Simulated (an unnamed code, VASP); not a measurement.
# BAs: VASP beside the unnamed code, part 2 of 3

Wanted: the spread between two codes on one cell, functional and k mesh. The cell is taken from a series of runs on this material, whose earlier steps may have relaxed, scaled, displaced or heated it; both programs get it as it stands.

VASP 6.6.1 and the unnamed code.

So far: Set-up; VASP: zone-centre phonons, PBE, pair 1.

## (3) the unnamed code: zone-centre phonons, PBE, pair 1

Level of this step: the unnamed code beside VASP: Kohn-Sham DFT, plane waves, PBE (unnamed code).

The unnamed code runs on its PAW soft_1 files.

The same cell, functional and mesh now go to the unnamed code, which takes its cutoff from its data sets.

Input file input.yaml:

```yaml
crystal:
  lattice:
    - [3.5536917368, 0.0, 0.0]
    - [-1.7768458684, 2.9310355441, 0.0]
    - [0.0, 0.0, 23.8]
  atoms:
    - { symbol: B, position: [0.331632063, 0.6632641259, 0.4201680672] }
    - { symbol: As, position: [0.668367937, 0.3367358741, 0.4201680672] }
  periodic: [true, true, false]
kpoints:
  mp_grid: { grid: [9, 9, 1] }
hamiltonian:
  xc: pbe
  pseudopotentials: { kind: paw, paw: { folder: soft_1 } }
scf:
  occupations: { method: fixed }
output:
  eigenvalues: true
phonons:
  method: dfpt
```

On the command line:

```sh
> dft run input.yaml --threads 4 --pin off --max-ram 16384MiB --backend cpu --events-out ev --progress --plain --runs-dir out
```

Numbers of over 12 decimals in the logs are rounded to 6 here.

Output:

```text
Warning: crystal.symmetry: narrowed to the stabiliser of the run's FFT grids — unitary ops 4 → 2. A phonons.method: dfpt run fills in the rows of the dynamical matrix that it does not solve by its symmetry operations, which is exact only for operations that map its FFT grids onto themselves: filled in by any other, the frequencies could depend on the order in which like atoms are typed, or, by more than the grids' own error, on where the crystal sits among the grids' points. Excluded: 2 operations. The run can therefore solve more perturbations, solve them on more k-points, or both, and cost more. [rest of the remark cut]
Engine: dft, aarch64-unknown-linux-gnu
Pseudopotentials: kind: paw
Pseudopotential: B, paw, valence charge 3, recommended cutoff 420 eV (normal), soft_1/B.paw
Pseudopotential: As, paw, valence charge 15, recommended cutoff 420 eV (normal), soft_1/As.paw
Functional definition: PBE
  parameter kappa = 0.804
  parameter beta = 0.066725
  exchange = pbe_x(kappa = kappa, mu = beta*pi^2/3)
  correlation = pbe_c(beta = beta)
Crystal: 2 atoms, lattice volume = 247.901 Å³
Basis set: ecut = 420 eV, 4843 PW (Γ), exchange–correlation on 48×48×320 points (8 copies of the dense FFT grid, shifted against one another)
Bands: 13, of which v1, the nominal top of the filled ones, is band 9 counted from 1 (8 counted from 0)
Symmetry: 4 space group operations
k-points: 25 of 81 (irreducible under 2 space group operations, time reversal used)
Non-local potential: B, projectors of the file, l = 0: 2, l = 1: 2, l = 2: 1
Non-local potential: As, projectors of the file, l = 0: 2, l = 1: 2, l = 2: 3, l = 3: 1
PAW form: soft (Blöchl's): semilocal exchange-correlation on the pseudo side does not see the compensation charge
PAW one-centre angular grid: B, 110 points (default); XC on 64 Gauss nodes
PAW one-centre angular grid: As, 590 points (default); XC on 64 Gauss nodes
Initial density: superposition of atomic densities (neutral atoms: chi_scale 0, normalization atom)
Initial wavefunctions: pseudopotential atomic-orbital guess
Functional: x = pbe(κ = 0.804, μ = 0.219515), c = pbe(β = 0.066725)
SCF iter   1: F=—  HF=-5011.741597 eV  |F-HF|=—  |Δ(HF+E_count)|=         —  Δρ=2.28e-2  dr2=1.78e0  ethr=3.10e-3  ⟨swp⟩=5.8  Hψ=1885  notcnv=0  defer=43
preconditioner: auto → none  [insulator: Δε(μ)=0.290 eV  Ē_g=11.062 eV  n_scr=12 (ndim 8)  ℏωp=6.7 eV  f_vac=0.792  ε∞_Penn≈1.4]
SCF iter   2: F=—  HF=-5011.350598 eV  |F-HF|=—  |Δ(HF+E_count)|=   3.91e-1  Δρ=1.16e-2  dr2=3.91e-1  ethr=3.10e-3  ⟨swp⟩=3.7  Hψ=779  notcnv=0  defer=48
SCF iter   3: F=—  HF=-5011.264634 eV  |F-HF|=—  |Δ(HF+E_count)|=   8.60e-2  Δρ=4.74e-3  dr2=3.60e-2  ethr=2.17e-3  ⟨swp⟩=3.1  Hψ=550  notcnv=0  defer=49
SCF iter   4: F=—  HF=-5011.260172 eV  |F-HF|=—  |Δ(HF+E_count)|=   4.46e-3  Δρ=1.15e-3  dr2=2.07e-3  ethr=2.00e-4  ⟨swp⟩=3.0  Hψ=547  notcnv=0  defer=50
SCF iter   5: F=—  HF=-5011.260069 eV  |F-HF|=—  |Δ(HF+E_count)|=   1.03e-4  Δρ=1.82e-4  dr2=5.65e-5  ethr=1.15e-5  ⟨swp⟩=3.9  Hψ=749  notcnv=0  defer=50
SCF iter   6: F=—  HF=-5011.260081 eV  |F-HF|=—  |Δ(HF+E_count)|=   1.25e-5  Δρ=2.87e-5  dr2=9.57e-7  ethr=3.14e-7  ⟨swp⟩=2.8  Hψ=511  notcnv=0  defer=50
SCF iter   7: F=—  HF=-5011.260088 eV  |F-HF|=—  |Δ(HF+E_count)|=   6.73e-6  Δρ=8.07e-6  dr2=2.21e-7  ethr=5.32e-9  ⟨swp⟩=3.5  Hψ=639  notcnv=0  defer=48
SCF iter   8: F=—  HF=-5011.260088 eV  |F-HF|=—  |Δ(HF+E_count)|=   5.59e-8  Δρ=2.51e-6  dr2=2.14e-8  ethr=1.23e-9  ⟨swp⟩=2.3  Hψ=440  notcnv=0  defer=47
SCF iter   9: F=-5011.260088 eV  HF=-5011.260088 eV  |F-HF|=3.73e-11  |Δ(HF+E_count)|=   5.18e-9  Δρ=1.65e-7  dr2=5.62e-11  ethr=1.00e-12  ⟨swp⟩=17.2  Hψ=3479  notcnv=0
SCF 1 converged in 9 iterations: F = -5011.260088 eV  dr2 = 5.62e-11
  greatest PAW one-centre occupation: 0.999 electrons in one spin orbital (limit 2), on the As atom at site 1 (counted from 0), in its partial waves of l = 2
DFPT response loops at Γ: preconditioner auto → none (the input reference at scf.mixing.eps_inf says where Resta's filter doesn't serve); β = 0.50; Broyden in place of MSR1
SCF converged after 9 iterations
Free energy (F): -5011.260088 eV
Harris-Foulkes:  -5011.260088 eV  (|F-HF|=3.73e-11)
Internal energy: -5011.260088 eV  (E = F + TS)
E sigma→0 (E₀):  -5011.260088 eV
Fermi energy:    -5.030085 eV
--- Per-component energies (eV) ---
  E_band       = -492.573865
  E_kinetic    = 141.500085
  E_local      = -17201.916553  (includes V_loc(G=0)·N_el)
  E_nonlocal   = -384.091960
  E_hartree    = 8588.417703
  E_xc         = -100.620535
  E_vxc        = -108.900619  (∫ρ·V_xc dr)
  E_paw        = -2092.253168  (= ΣΔE_a)
  E_vpaw       = -116.000356  (= ΣTr[D̂ρ^β])
  E_aug_tail   = -0.000001  (compensation charges beyond the density's cutoff)
  E_ewald      = 6037.704342
  E_smearing   = -0.000000  (= −TS)
  E_closure    = -0.000000  (closes the sum)
  Σ components = -5011.260088   (vs F -5011.260088, Δ=0.00e0)
--- Band table (eV; the first three rows and the last of 25) ---
  k-point 0: bands = [... 5 lower, -18.4575, -8.6336, -6.7705, -6.4176, -2.2899, -1.2187 (-1.2189°), -0.6086, -0.2598]
  k-point 1: bands = [... 5 lower, -18.2882, -8.4434, -7.4427, -7.1296, -2.0895, -1.0164 (-1.0165°), -0.0538, 0.1234]
  k-point 2: bands = [... 5 lower, -17.7922, -9.3722, -7.8833, -7.8395, -2.5019, -0.3945 (-0.3946°), -0.0698, 0.6146]
  k-point 24: bands = [... 5 lower, -16.8197, -11.6278, -9.4941, -6.6853, -2.3744, 0.2383, 1.0531, 1.8369]
  ° read free of the cell's end (the report's vacuum.weakly_bound_levels)
--- Phonons (Γ-DFPT): 6 representative perturbations + reference, on 25 of 81 k-points (Σ response iterations 25) ---
  ASR residual: 2.648e-4 → 0.000e0 eV/Å²; symmetrization residual: 9.498e-7 eV/Å²
  The last average, over the group as it would stand without the narrowing to the FFT grids, took up to 6.733e-9 eV/Å² of the zone centre's force constants
  ASR residual per site (eV/Å²): 2.65e-4 8.86e-5
  Γ frequencies (cm⁻¹): 0.00 0.00 0.00 193.47 709.60 752.17
  non-analytic LO–TO correction: not included (Born effective charges unavailable; polar crystals: no LO–TO splitting at Γ)
```

Elapsed: 12 s, on 4 threads of Arm Neoverse V2, shared host; peak memory 0.72 GiB.

## (4) Side by side

Known differences besides the potentials themselves: fixed occupations in the unnamed code, narrow Gaussian smearing in VASP; the unnamed code cuts the interaction across the vacuum, VASP repeats the sheet without a dipole correction; the data sets hold 18 valence electrons in the unnamed code (on its PAW soft_1 files) and 8 in VASP; the cutoff is 420 eV in the unnamed code and 500 eV in VASP. Total energies have different zeros and are not compared.

Compared:

```csv
quantity,unnamed code,VASP,difference
optical mode 1 (cm⁻¹),193.5,190.2,+1.70 %
optical mode 2 (cm⁻¹),709.6,716.6,-0.97 %
optical mode 3 (cm⁻¹),752.2,759.3,-0.94 %
```

Modes are paired by rising frequency, not by their patterns, so a pair may set unlike modes beside each other; they are those without the splitting of longitudinal modes. Where the cell holds vacuum, a pressure given here is an average over it and none of the material.

## (5) VASP: zone-centre phonons, PBE, pair 2

Second derivatives magnify differences that forces hide, and they need a tight electronic threshold.

Input file INCAR:

```
SYSTEM = BAs
PREC = Accurate
ENCUT = 500
EDIFF = 1E-08
NELM = 120
ISMEAR = 0
SIGMA = 0.01
LREAL = .FALSE.
ALGO = Normal
GGA = PE
NBANDS = 10
LORBIT = 11
LWAVE = .FALSE.
LCHARG = .FALSE.
ISIF = 2
IBRION = 8
LASPH = .TRUE.
GGA_COMPAT = .FALSE.
EFERMI = MIDGAP
NELMDL = -8
KPAR = 2
```

Input file POSCAR:

```
BAs
1.0
    3.3844683208      0.0000000000      0.0000000000
   -1.6922341604      3.0775873211      0.0000000000
    0.0000000000      0.0000000000     23.8000000000
B As
1 1
Direct
    0.3347556414      0.6695112829      0.4201680672
    0.6652443585      0.3304887171      0.4201680672
```

Input file KPOINTS:

```
Automatic mesh
0
Gamma
9 9 1
0 0 0
```

The projector-augmented-wave data sets are B and As (PBE family, release 64).

On the command line:

```sh
> mpirun -np 2 vasp_std
```

Output:

```text
[... set-up lines as in an earlier step ...]
 entering main loop
       N       E                     dE             d eps       ncg     rms          rms(c)
DAV:   1     0.483878866354E+02    0.48388E+02   -0.22984E+03   500   0.492E+02
DAV:   2    -0.593801989542E+01   -0.54326E+02   -0.48543E+02   716   0.856E+01
DAV:   3    -0.109962396696E+02   -0.50582E+01   -0.50491E+01   678   0.368E+01
DAV:   4    -0.110734817323E+02   -0.77242E-01   -0.77226E-01   866   0.519E+00
[...]
DAV:  24    -0.105609923240E+02   -0.18469E-06   -0.24731E-09   584   0.160E-04    0.222E-05
DAV:  25    -0.105609923474E+02   -0.23360E-07   -0.35247E-11   652   0.451E-05    0.939E-06
DAV:  26    -0.105609923505E+02   -0.31552E-08    0.72498E-11   558   0.215E-05
   1 F= -.10560992E+02 E0= -.10560992E+02  d E =0.000000E+00
 Linear response reoptimize wavefunctions to high precision
DAV:   1    -0.105609923503E+02    0.22510E-09    0.10148E-10   650   0.820E-06
DAV:   2    -0.105609923503E+02   -0.93223E-11    0.10837E-10   752   0.855E-07
 Linear response DOF=           6
 Linear response progress:
[...]
RMM:   7    -0.401660185464E-01   -0.27525E-05   -0.31669E-08  1018   0.694E-04    0.200E-04
RMM:   8    -0.401665925177E-01   -0.57397E-06    0.87136E-09   965   0.390E-04    0.530E-05
RMM:   9    -0.401665875281E-01    0.49896E-08    0.40635E-10  1015   0.109E-04    0.339E-05
 first order change of Fermi-energy   0.62988E-01
 force on displaced ion       2 direction 2 :   0.000 -18.083   0.000
 Linear response progress:
  Degree of freedom:   6/  6
       N       E                     dE             d eps       ncg     rms          rms(c)
RMM:   1    -0.698187119055E-01   -0.69819E-01    0.64032E-02   942   0.111E+00
RMM:   2    -0.704456955703E-01   -0.62698E-03   -0.10426E-03   842   0.182E-01    0.426E-02
RMM:   3    -0.705517574522E-01   -0.10606E-03   -0.70759E-05   907   0.407E-02    0.268E-02
RMM:   4    -0.706538022619E-01   -0.10204E-03   -0.16311E-05   941   0.235E-02    0.331E-03
[...]
RMM:  13    -0.706515690221E-01   -0.51698E-07   -0.58134E-10  1086   0.541E-05    0.319E-06
RMM:  14    -0.706516124496E-01   -0.43427E-07   -0.11763E-10  1065   0.220E-05    0.206E-06
RMM:  15    -0.706516089190E-01    0.35305E-08    0.10791E-10  1051   0.251E-05    0.958E-07
 first order change of Fermi-energy   0.15263E-04
 force on displaced ion       2 direction 3 :   0.000   0.001  -1.261
 Linear response finished
```

Parts of OUTCAR (step 5):

```text
  Total       -0.6975011     -3.4397834     -0.0046147      0.0000000      0.0000000      0.0000000
  in kB       -4.5079355    -22.2312499     -0.0298246      0.0000000      0.0000000      0.0000000
  external PRESSURE =      -8.9230033 kB  Pullay stress =       0.0000000 kB

 POSITION                                       TOTAL-FORCE (eV/Angst)
 -----------------------------------------------------------------------------------
     -0.00000      2.06048     10.00000         0.000000      0.011395      0.000000
      1.69223      1.01711     10.00000        -0.000000     -0.011395      0.000000
 -----------------------------------------------------------------------------------
    total drift:                               -0.000000      0.000083     -0.000002

[... 1 part as in an earlier step ...]

[... 1 further part left out ...]
```

## (6) the unnamed code: zone-centre phonons, PBE, pair 2

The same cell, functional and mesh now go to the unnamed code, which takes its cutoff from its data sets.

The cell is taken from a series of runs on this material, whose earlier steps may have relaxed, scaled, displaced or heated it; both programs get it as it stands.

input.yaml, the sections that differ from step 3:

```yaml
crystal:
  lattice:
    - [3.3844683208, 0.0, 0.0]
    - [-1.6922341604, 3.0775873211, 0.0]
    - [0.0, 0.0, 23.8]
  atoms:
    - { symbol: B, position: [0.3347556414, 0.6695112829, 0.4201680672] }
    - { symbol: As, position: [0.6652443586, 0.3304887171, 0.4201680672] }
  periodic: [true, true, false]
# kpoints, hamiltonian, scf, output, phonons: as in step 3
```

On the command line:

```sh
> dft run input.yaml --threads 4 --pin off --max-ram 16384MiB --backend cpu --events-out ev --progress --plain --runs-dir out
```

Output:

```text
[...]
Crystal: 2 atoms, lattice volume = 247.901 Å³
Basis set: ecut = 420 eV, 4825 PW (Γ), exchange–correlation on 48×48×320 points (8 copies of the dense FFT grid, shifted against one another)
Bands: 13, of which v1, the nominal top of the filled ones, is band 9 counted from 1 (8 counted from 0)
Symmetry: 4 space group operations
[...]
k-point 24: bands = [... 5 lower, -16.6214, -11.7785, -9.5186, -6.4938, -2.4403, -0.5681, 0.7531, 1.3527]
  ° read free of the cell's end (the report's vacuum.weakly_bound_levels)
[...]
ASR residual: 1.587e-4 → 0.000e0 eV/Å²; symmetrization residual: 8.052e-7 eV/Å²
[...]
ASR residual per site (eV/Å²): 1.59e-4 6.88e-5
  Γ frequencies (cm⁻¹): 0.00 0.00 0.00 193.70 714.21 748.06
[...]
[key lines of the parts left out:]
SCF converged after 10 iterations
Free energy (F): -5011.259078 eV
Fermi energy:    -5.029699 eV
```

The job ended after 12 s (4 threads of Arm Neoverse V2, shared host; peak memory 0.71 GiB).

## (7) Comparison

What differs besides the data sets and the points named for the pairs above, as far as they apply: the data sets hold 18 valence electrons in the unnamed code (on its PAW soft_1 files) and 8 in VASP. Total energies have different zeros and are not compared.

Compared:

```csv
quantity,unnamed code,VASP,difference
optical mode 1 (cm⁻¹),193.7,190.5,+1.69 %
optical mode 2 (cm⁻¹),714.2,721.2,-0.97 %
optical mode 3 (cm⁻¹),748.1,755.2,-0.94 %
```

Modes are paired by rising frequency, not by their patterns, so a pair may set unlike modes beside each other; they are those without the splitting of longitudinal modes. Where the cell holds vacuum, a pressure given here is an average over it and none of the material.

[end of part 2 of 3]

[Lines on the potential files, build, host, timing and source positions are cut from VASP's logs without a mark.]

[Logs are printed without paths, hosts, clocks, repeated set-up lines and the standing remarks that a program may print on its own settings, such as how far it seeks lower states.]

[Hosts, paths, dates, database ids (printed as entryN), source tags and the programs' standing remarks are cut or masked in the printed files.]

[VASP runs that did not converge can be left out without a line of their own.]
